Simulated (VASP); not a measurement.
# C₂F₄: screened Coulomb integrals of an active space by constrained RPA

C₂F₄, molecule in box, 6 atoms in the cell. PBE, constrained RPA for the effective Coulomb interaction; PAW potentials F_GW, C_GW (PBE set).

Target states: HOMO-1 to LUMO+1; Empty bands asked for: 150; Cutoff of the response function (eV): 100.

## Input

INCAR.step1:
```
ALGO = Normal
EDIFF = 1E-7
ENCUT = 420
GGA = PE
ISMEAR = -1
LASPH = T
LCHARG = F
LWAVE = T
NELM = 150
PREC = Accurate
SIGMA = 0.02
```

INCAR.step2, as INCAR.step1 but for:
```
- ALGO = Normal
- NELM = 150
+ ALGO = Exact
+ LOPTICS = T
+ NBANDS = 168
+ NELM = 1
```

INCAR.step3:
```
SYSTEM = CF2
ENCUT = 420
PREC = Accurate
ISMEAR = -1
SIGMA = 0.02
LASPH = .True.
GGA = PE
ALGO = CRPA
NBANDS = 168
ENCUTGW = 100
PRECFOCK = Fast
LOCALIZED_BASIS = BLOCH
LWAVE = .False.
LCHARG = .False.
NCRPA_BANDS = 17 18 19 20
NTARGET_STATES = 17 18 19 20
```

KPOINTS:
```
k-points
0
Gamma
  1 1 1
```

POSCAR:
```
CF2
1.0
    7.8200000000      0.0000000000      0.0000000000
    0.0000000000      8.5200000000      0.0000000000
    0.0000000000      0.0000000000      7.1800000000
F C
4 2
Direct
    0.6486189300      0.3680927200      0.4024582200
    0.4559463000      0.3227758200      0.6169846800
    0.5440537200      0.6772241800      0.3830153200
    0.3513810700      0.6318955400      0.5975278500
    0.5250000100      0.4261091600      0.5046448500
    0.4750127900      0.5738791200      0.4953412200
```

Commands (each step's output is kept before the next begins):
```
cat potpaw_PBE.64/F_GW/POTCAR potpaw_PBE.64/C_GW/POTCAR > POTCAR
cp INCAR.step1 INCAR
mpirun -np 4 vasp_std > vasp.out
cp INCAR.step2 INCAR
mpirun -np 4 vasp_std > vasp.out
cp INCAR.step3 INCAR
mpirun -np 4 vasp_std > vasp.out
```

## Result

- Screened Coulomb integral, mean over all pairs of target states (eV): 6.84
- Bare Coulomb integral, mean over all pairs (eV): 8.13
- Screened exchange between different states, mean (eV): 0.35
- Bare exchange between different states, mean (eV): 0.56

Target levels:

| State | Energy (eV) | Occupation |
|---|---|---|
| 1 | -9.52 | 1.00 |
| 2 | -5.20 | 1.00 |
| 3 | -0.28 | 0.00 |
| 4 | 0.67 | 0.00 |

Screened density-density integrals (eV):

| State | 1 | 2 | 3 | 4 |
|---|---|---|---|---|
| 1 | 8.63 | 7.51 | 5.10 | 7.45 |
| 2 | 7.51 | 8.72 | 5.19 | 8.67 |
| 3 | 5.10 | 5.19 | 4.88 | 5.20 |
| 4 | 7.45 | 8.67 | 5.20 | 9.04 |

Screened exchange integrals (eV):

| State | 1 | 2 | 3 | 4 |
|---|---|---|---|---|
| 1 | 8.63 | 0.12 | 0.04 | 0.06 |
| 2 | 0.12 | 8.72 | 0.06 | 1.78 |
| 3 | 0.04 | 0.06 | 4.88 | 0.07 |
| 4 | 0.06 | 1.78 | 0.07 | 9.04 |

Bare density-density integrals (eV):

| State | 1 | 2 | 3 | 4 |
|---|---|---|---|---|
| 1 | 10.84 | 8.81 | 5.58 | 8.54 |
| 2 | 8.81 | 10.95 | 5.76 | 11.09 |
| 3 | 5.58 | 5.76 | 5.33 | 5.79 |
| 4 | 8.54 | 11.09 | 5.79 | 11.84 |

Limits: the cutoff lies under the usual one of these potentials, so the numbers hold a basis-set error; state 3 reaches far out, so the box's size bears on the integrals with it; the molecule sits in a small periodic box, and no larger one was tried.

VASP 6.6.1 took 1303 s on 4 cores (Intel Xeon 6975P-C (Granite Rapids)), a shared host.
